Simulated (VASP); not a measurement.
Level of theory: PBE GGA, VASP's PBE PAW potentials (set 64) (plane waves; VASP).

The input files of a VASP run:

POSCAR:
```
CaO(100) slab
24.7698950
  0.1381471961   0.0000000000   0.0000000000
  0.0000000000   0.1381471961   0.0000000000
  0.0000000000   0.0000000000   0.9999999903
O Ca
4 4
Cart
  0.1381471961   0.0690735980   0.3554658759
  0.1381471961   0.0690735980   0.5494161592
  0.0690735980   0.0000000000   0.4505838311
  0.0690735980   0.0000000000   0.6445341144
  0.0690735980   0.0000000000   0.3546643955
  0.0000000000   0.0690735980   0.4509964576
  0.0690735980   0.0000000000   0.5490035327
  0.0000000000   0.0690735980   0.6453355948
```

INCAR:
```
SYSTEM=CaO(100) slab
PREC=Normal; ENCUT=450; LREAL=F
LASPH=T
EDIFF=1E-6; NELM=100; NELMIN=4
ALGO=Normal
ISMEAR=0; SIGMA=0.05
GGA=PE
LWAVE=F; LCHARG=F; LORBIT=11
LVHAR=T
DIPOL=0.5 0.5 0.5
LDIPOL=T; IDIPOL=3
```

**KPOINTS**
```
Automatic
0
G
  6 6 1
```

POTCAR, in this order: O Ca_sv (PBE.64 set). Program: vasp_std. Read from the step before: WAVECAR.

Output of the run:

### OSZICAR
```
       N       E                     dE             d eps       ncg     rms          rms(c)
DAV:   1    -0.503041963331E+02   -0.50304E+02   -0.10731E-04   912   0.682E-02    0.170E-02
DAV:   2    -0.503041886463E+02    0.76868E-05   -0.62258E-05   854   0.479E-02    0.560E-03
DAV:   3    -0.503041868345E+02    0.18118E-05   -0.53750E-06   770   0.173E-02    0.222E-03
DAV:   4    -0.503041854302E+02    0.14043E-05   -0.44675E-06   724   0.181E-02    0.199E-03
DAV:   5    -0.503041853192E+02    0.11100E-06   -0.78904E-07   536   0.533E-03
   1 F= -.50304185E+02 E0= -.50304185E+02  d E =-.185597E-21
```

File OUTCAR:
```
------------------------ aborting loop because EDIFF is reached ----------------------------------------
  FORCE on cell =-STRESS in cart. coord.  units (eV):
  Direction    XX          YY          ZZ          XY          YZ          ZX
  --------------------------------------------------------------------------------------
  Total       -3.3794533     -3.3794533     -0.7711907      0.0000000      0.0000000      0.0000000
  in kB      -18.6681115    -18.6681115     -4.2600602      0.0000000      0.0000000      0.0000000
  external PRESSURE =     -13.8654277 kB  Pullay stress =       0.0000000 kB
  volume of cell :      290.04
      direct lattice vectors                 reciprocal lattice vectors
     3.421891541  0.000000000  0.000000000     0.292236030  0.000000000  0.000000000
     0.000000000  3.421891541  0.000000000     0.000000000  0.292236030  0.000000000
     0.000000000  0.000000000 24.769894760     0.000000000  0.000000000  0.040371589
 POSITION                                       TOTAL-FORCE (eV/Angst)
 -----------------------------------------------------------------------------------
      0.00000      1.71095      8.80485        -0.000000     -0.000000     -0.009040
      0.00000      1.71095     13.60898        -0.000000     -0.000000      0.027334
      1.71095      0.00000     11.16091         0.000000     -0.000000     -0.027334
      1.71095      0.00000     15.96504         0.000000     -0.000000      0.009040
      1.71095      0.00000      8.78500        -0.000000     -0.000000      0.026513
      0.00000      1.71095     11.17113        -0.000000      0.000000      0.011883
      1.71095      0.00000     13.59876         0.000000     -0.000000     -0.011883
      0.00000      1.71095     15.98489         0.000000      0.000000     -0.026513
 -----------------------------------------------------------------------------------
    total drift:                                0.000000      0.000000      0.000000
  FREE ENERGIE OF THE ION-ELECTRON SYSTEM (eV)
  ---------------------------------------------------
  free  energy   TOTEN  =       -50.3041853192 eV

  energy  without entropy=      -50.3041853192  energy(sigma->0) =      -50.30418532

 total charge

# of ion       s       p       d       tot
------------------------------------------
    1        1.560   3.418   0.000   4.978
    2        1.559   3.448   0.000   5.007
    3        1.559   3.448   0.000   5.007
    4        1.560   3.418   0.000   4.978
    5        2.036   5.864   0.278   8.178
    6        2.040   5.879   0.296   8.215
    7        2.040   5.879   0.296   8.215
    8        2.036   5.864   0.278   8.178
--------------------------------------------------
tot         14.391  37.218   1.147  52.756
```
(Selected blocks of OUTCAR.)

At this cut-off the stress carries a Pulay error, which pulls relaxed volumes low.

The cell is a thin slab with vacuum, built from CaO (rock salt): (100) face.
